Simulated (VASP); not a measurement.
PbI₂ (1T layered) is relaxed at rising pressure, each step from the one before. The space group stays the same, but between 30 and 45 GPa the layered structure collapses to a nearly close-packed (fcc-like) stacking of Pb and I planes, with a shorter a and a longer c. Other phases were not tried. The mesh follows the cell, and a change of mesh leaves a small step in the series.

Input:

```
PbI2
1.0
    2.23087    -3.86399     0.00000
    2.23087     3.86399     0.00000
    0.00000     0.00000     6.81611
Pb I
1 2
Direct
  0.00000   0.00000   0.00000
  0.33333   0.66667   0.27445
  0.66667   0.33333   0.72555
```

Level of theory: LDA (Ceperley-Alder, Perdew-Zunger), VASP's LDA PAW potentials (set 64) (plane waves; VASP). Numerical set-up: 500 eV cut-off, 6×6×4 Γ-centred mesh, Gaussian smearing of 0.050 eV (from 20 GPa on, first-order Methfessel-Paxton smearing of 0.1 eV), potentials Pb_d I.

```tsv
P (GPa)	V (Å³/atom)	H − H(0) (eV/atom)	space group	k-mesh
0	39.17	0.000	P-3m1	6×6×4
5	33.17	1.113	P-3m1	6×6×4
10	?	?	P-3m1	7×7×4
20	26.06	3.845	P-3m1	10×10×5
30	23.65	5.389	P-3m1	10×10×5
45	?	?	P-3m1	12×12×4
```

Problem. Complete the blanks.

Solution. 
- 10, V (Å³/atom): 30.13
- 10, H − H(0) (eV/atom): 2.097
- 45, V (Å³/atom): 20.60
- 45, H − H(0) (eV/atom): 7.378

Pressures at which the relaxation failed are left out.

The compound is PbI2, which starts in the 1T layered structure and has left it at 45 GPa.
